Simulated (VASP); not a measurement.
Computed with PBE GGA, VASP's PBE PAW potentials (set 64) (plane waves; VASP).

VASP ran on this input.

KPOINTS:
```
kpoints
0
G
 10 10 10
```

File POSCAR:
```
SiC
1
    0.0000000000     2.1750033893     2.1750033893
    2.1750033893     0.0000000000     2.1750033893
    2.1750033893     2.1750033893     0.0000000000
Si C
1 1
Direct
  0.0000000000   0.0000000000   0.0000000000
  0.2500000000   0.2500000000   0.2500000000
```

### INCAR
```
SYSTEM = SiC
PREC = Accurate
ENCUT = 520
EDIFF = 1E-8
NELM = 100
ALGO = Normal
LREAL = .FALSE.
LASPH = .TRUE.
ISMEAR = 0
SIGMA = 0.01
GGA = PE
LWAVE = .FALSE.
LCHARG = .FALSE.
LEPSILON = .TRUE.
```

POTCAR, in this order: Si C (PBE.64 set). Program: vasp_std.

Output

File OUTCAR:
```
 ion  position               nearest neighbor table
   1  0.000  0.000  0.000-   2 1.88   2 1.88   2 1.88   2 1.88
   2  0.250  0.250  0.250-   1 1.88   1 1.88   1 1.88   1 1.88
  LATTYP: Found a face centered cubic cell.
 ALAT       =     4.3500067786
 Subroutine PRICEL returns:
 Original cell was already a primitive cell.
 Subroutine GETGRP returns: Found 24 space group operations
The static configuration has the point symmetry T_d .
The dynamic configuration has the point symmetry T_d .
 Subroutine INISYM returns: Found 24 space group operations
 Subroutine IBZKPT returns following result:
 Found     47 irreducible k-points:

 Following reciprocal coordinates:
            Coordinates               Weight
  0.000000  0.000000  0.000000      1.000000
  0.100000  0.000000  0.000000      8.000000
  0.200000  0.000000  0.000000      8.000000
  0.300000  0.000000  0.000000      8.000000
  0.400000  0.000000  0.000000      8.000000
  0.500000  0.000000  0.000000      4.000000
  0.100000  0.100000  0.000000      6.000000
  0.200000  0.100000  0.000000     24.000000
  0.300000  0.100000  0.000000     24.000000
  0.400000  0.100000  0.000000     24.000000
  0.500000  0.100000  0.000000     24.000000
 -0.400000  0.100000  0.000000     24.000000
 -0.300000  0.100000  0.000000     24.000000
 -0.200000  0.100000  0.000000     24.000000
 -0.100000  0.100000  0.000000     12.000000
  0.200000  0.200000  0.000000      6.000000
  0.300000  0.200000  0.000000     24.000000
  0.400000  0.200000  0.000000     24.000000
  0.500000  0.200000  0.000000     24.000000
 -0.400000  0.200000  0.000000     24.000000
 -0.300000  0.200000  0.000000     24.000000
 -0.200000  0.200000  0.000000     12.000000
  0.300000  0.300000  0.000000      6.000000
  0.400000  0.300000  0.000000     24.000000
  0.500000  0.300000  0.000000     24.000000
 -0.400000  0.300000  0.000000     24.000000
 -0.300000  0.300000  0.000000     12.000000
  0.400000  0.400000  0.000000      6.000000
  0.500000  0.400000  0.000000     24.000000
 -0.400000  0.400000  0.000000     12.000000
  0.500000  0.500000  0.000000      3.000000
  0.300000  0.200000  0.100000     24.000000
  0.400000  0.200000  0.100000     48.000000
  0.500000  0.200000  0.100000     48.000000
 -0.400000  0.200000  0.100000     24.000000
  0.400000  0.300000  0.100000     24.000000
  0.500000  0.300000  0.100000     48.000000
 -0.400000  0.300000  0.100000     48.000000
 -0.300000  0.300000  0.100000     48.000000
 -0.200000  0.300000  0.100000     24.000000
 Subroutine IBZKPT_HF returns following result:
   k-points           NKPTS =     47   k-points in BZ     NKDIM =     47   number of bands    NBANDS=      8
   number of dos      NEDOS =    301   number of ions     NIONS =      2
   total plane-waves  NPLWV =  13824
   dimension x,y,z NGX =    24 NGY =   24 NGZ =   24
   dimension x,y,z NGXF=    48 NGYF=   48 NGZF=   48
   ions per type =               1   1
   PREC   = accura    normal or accurate (medium, high low for compatibility)
   ISTART =      0    job   : 0-new  1-cont  2-samecut
   ICHARG =      2    charge: 1-file 2-atom 10-const
   ISPIN  =      1    spin polarized calculation?
   LNONCOLLINEAR =      F non collinear calculations
   LSORBIT =      F    spin-orbit coupling
   INIWAV =      1    electr: 0-lowe 1-rand  2-diag
   ENCUT  =  520.0 eV  38.22 Ry    6.18 a.u.   5.72  5.72  5.72*2*pi/ulx,y,z
   NELM   =    100;   NELMIN=  2; NELMDL= -5     # of ELM steps
   EDIFF  = 0.1E-07   stopping-criterion for ELM
   LREAL  =      F    real-space projection
   NLSPLINE    = F    spline interpolate recip. space projectors
...
```

OUTCAR:
```


 HEAD OF MICROSCOPIC STATIC DIELECTRIC TENSOR (INDEPENDENT PARTICLE, excluding Hartree and local field effects)
 ------------------------------------------------------
           7.219427    -0.000000    -0.000000
           0.000000     7.219427     0.000000
          -0.000000     0.000000     7.219427
 ------------------------------------------------------

 MACROSCOPIC STATIC DIELECTRIC TENSOR (including local field effects in DFT)
 ------------------------------------------------------
           6.985076    -0.000000    -0.000000
           0.000000     6.985076    -0.000000
           0.000000    -0.000000     6.985076
 ------------------------------------------------------

 PIEZOELECTRIC TENSOR (including local field effects)  for field in x, y, z        (e  Angst)
          XX          YY          ZZ          XY          YZ          ZX
  --------------------------------------------------------------------------------
  x    -0.00000     0.00000    -0.00000     0.00000    -1.27226     0.00000
  y     0.00000    -0.00000     0.00000     0.00000     0.00000    -1.27226
  z     0.00000     0.00000    -0.00000    -1.27226     0.00000     0.00000

 PIEZOELECTRIC TENSOR (including local field effects)  for field in x, y, z        (C/m^2)
          XX          YY          ZZ          XY          YZ          ZX
  --------------------------------------------------------------------------------
  x    -0.00000     0.00000    -0.00000     0.00000    -0.99055     0.00000
  y     0.00000    -0.00000     0.00000     0.00000     0.00000    -0.99055
  z     0.00000     0.00000    -0.00000    -0.99055     0.00000     0.00000

 BORN EFFECTIVE CHARGES (including local field effects) (in |e|, cummulative output)
 ---------------------------------------------------------------------------------
 ion    1
    1     2.69954     0.00000    -0.00000
    2     0.00000     2.69954     0.00000
    3     0.00000     0.00000     2.69954
 ion    2
    1    -2.69954    -0.00000     0.00000
    2    -0.00000    -2.69954    -0.00000
    3    -0.00000    -0.00000    -2.69954
```
(Selected blocks of OUTCAR.)

The compound is SiC in the zinc blende structure. This cell is one point of a volume scan, at 0.98 of the reference volume.
